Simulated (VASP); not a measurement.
Output of a VASP run:

**OSZICAR**
```
...
       N       E                     dE             d eps       ncg     rms          rms(c)
DAV:   1    -0.551964751840E+01   -0.26557E-02   -0.43330E+00   578   0.997E+00    0.110E+00
DAV:   2    -0.553300014058E+01   -0.13353E-01   -0.16181E-01   666   0.220E+00    0.399E-01
DAV:   3    -0.553214907933E+01    0.85106E-03   -0.24200E-03   714   0.343E-01    0.279E-01
DAV:   4    -0.553184922690E+01    0.29985E-03   -0.11562E-03   679   0.219E-01    0.100E-01
DAV:   5    -0.553184813900E+01    0.10879E-05   -0.12655E-04   615   0.823E-02    0.347E-02
DAV:   6    -0.553184814890E+01   -0.98998E-08   -0.36984E-06   733   0.185E-02    0.197E-02
DAV:   7    -0.553184797271E+01    0.17620E-06   -0.34128E-06   688   0.107E-02    0.151E-03
DAV:   8    -0.553184797167E+01    0.10391E-08   -0.57333E-07   649   0.411E-03
   3 F= -.55318480E+01 E0= -.55318480E+01  d E =-.251081E-01
       N       E                     dE             d eps       ncg     rms          rms(c)
DAV:   1    -0.553185852005E+01   -0.10547E-04   -0.96077E-02   578   0.149E+00    0.165E-01
DAV:   2    -0.553214399852E+01   -0.28548E-03   -0.34696E-03   657   0.325E-01    0.555E-02
DAV:   3    -0.553212538400E+01    0.18615E-04   -0.51275E-05   723   0.505E-02    0.392E-02
DAV:   4    -0.553211712492E+01    0.82591E-05   -0.24947E-05   655   0.329E-02    0.138E-02
DAV:   5    -0.553211652337E+01    0.60155E-06   -0.30009E-06   631   0.124E-02    0.496E-03
DAV:   6    -0.553211650146E+01    0.21910E-07   -0.71704E-08   448   0.262E-03
   4 F= -.55321165E+01 E0= -.55321165E+01  d E =-.253767E-01
       N       E                     dE             d eps       ncg     rms          rms(c)
DAV:   1    -0.554810153490E+01   -0.15985E-01   -0.89557E-01   578   0.669E+00    0.686E-01
DAV:   2    -0.553970725055E+01    0.83943E-02   -0.16591E-02   589   0.105E+00    0.347E-01
DAV:   3    -0.553592094401E+01    0.37863E-02   -0.44391E-03   664   0.510E-01    0.165E-01
DAV:   4    -0.553544304873E+01    0.47790E-03   -0.12255E-03   682   0.269E-01    0.475E-02
DAV:   5    -0.553545724144E+01   -0.14193E-04   -0.73755E-05   673   0.741E-02    0.238E-02
DAV:   6    -0.553546288867E+01   -0.56472E-05   -0.54469E-06   652   0.150E-02    0.853E-03
DAV:   7    -0.553546512590E+01   -0.22372E-05   -0.18706E-06   637   0.988E-03    0.288E-03
DAV:   8    -0.553546539756E+01   -0.27166E-06   -0.49136E-07   639   0.418E-03    0.967E-04
DAV:   9    -0.553546545810E+01   -0.60536E-07   -0.10138E-07   516   0.236E-03
   5 F= -.55354655E+01 E0= -.55354655E+01  d E =-.334896E-02
       N       E                     dE             d eps       ncg     rms          rms(c)
DAV:   1    -0.556321067223E+01   -0.27745E-01   -0.18383E+00   578   0.958E+00    0.979E-01
DAV:   2    -0.554608290287E+01    0.17128E-01   -0.34170E-02   592   0.146E+00    0.497E-01
DAV:   3    -0.553833693099E+01    0.77460E-02   -0.91179E-03   656   0.720E-01    0.236E-01
DAV:   4    -0.553740893384E+01    0.92800E-03   -0.24174E-03   705   0.389E-01    0.675E-02
DAV:   5    -0.553743651778E+01   -0.27584E-04   -0.15014E-04   666   0.105E-01    0.347E-02
DAV:   6    -0.553744819973E+01   -0.11682E-04   -0.11256E-05   668   0.214E-02    0.113E-02
DAV:   7    -0.553745203401E+01   -0.38343E-05   -0.30144E-06   664   0.126E-02    0.417E-03
DAV:   8    -0.553745259240E+01   -0.55839E-06   -0.11763E-06   637   0.628E-03    0.110E-03
DAV:   9    -0.553745266402E+01   -0.71619E-07   -0.13678E-07   587   0.281E-03
   6 F= -.55374527E+01 E0= -.55374527E+01  d E =-.533616E-02
```

### OUTCAR
```
------------------------ aborting loop because EDIFF is reached ----------------------------------------
  FORCE on cell =-STRESS in cart. coord.  units (eV):
  Direction    XX          YY          ZZ          XY          YZ          ZX
  --------------------------------------------------------------------------------------
  Total        0.3472279      0.3472280      0.3256217      0.0000000     -0.0000000     -0.0000000
  in kB        4.8045003      4.8045014      4.5055399      0.0000000     -0.0000000     -0.0000000
  external PRESSURE =       4.7048472 kB  Pullay stress =       0.0000000 kB
  volume of cell :      115.79
      direct lattice vectors                 reciprocal lattice vectors
     2.153515498 -3.729998666 -0.000000000     0.232178501 -0.134048305 -0.000000000
     2.153515498  3.729998666  0.000000000     0.232178501  0.134048305  0.000000000
    -0.000000000 -0.000000000  7.207594617     0.000000000 -0.000000000  0.138742542
  FREE ENERGIE OF THE ION-ELECTRON SYSTEM (eV)
  ---------------------------------------------------
  free  energy   TOTEN  =        -5.5374526640 eV

  energy  without entropy=       -5.5374526640  energy(sigma->0) =       -5.53745266

 reached required accuracy - stopping structural energy minimisation
```
(Selected blocks of OUTCAR.)

POSCAR:
```
CdI2
1
    2.1241260037    -3.6790944609     0.0000000000
    2.1241260037     3.6790944609     0.0000000000
    0.0000000000     0.0000000000     7.4084237651
Cd I
1 2
Direct
  1.0000000000   0.0000000000   0.0000000000
  0.3333330000   0.6666670000   0.2275839459
  0.6666670000   0.3333330000   0.7724160541
```

Reconstruct the remaining input files.

This is not unique; one that fits is the input of the run itself, PBE GGA, plane waves, VASP's PBE PAW potentials (set 64).

File KPOINTS:
```
Automatic mesh
0
Gamma
6 6 3
0 0 0
```

### INCAR
```
SYSTEM = CdI2
PREC = Accurate
ENCUT = 520
EDIFF = 1E-7
NELM = 100
ALGO = Normal
LREAL = .FALSE.
LASPH = .TRUE.
ISMEAR = 0
SIGMA = 0.05
GGA = PE
LMAXMIX = 4
LWAVE = .FALSE.
LCHARG = .FALSE.
ISIF = 4
IBRION = 2
NSW = 30
EDIFFG = -0.01
```

POTCAR, in this order: Cd I (PBE.64 set). Program: vasp_std.

Without a dispersion term in the relaxation, distances and binding between the weakly bound layers, chains or molecules are unreliable, and so is what depends on them.

The compound is CdI2 in the 1T layered structure. This cell is one point of a volume scan, at 0.94 of the reference volume. Symmetry was kept, so distortions that lower it aren't found.
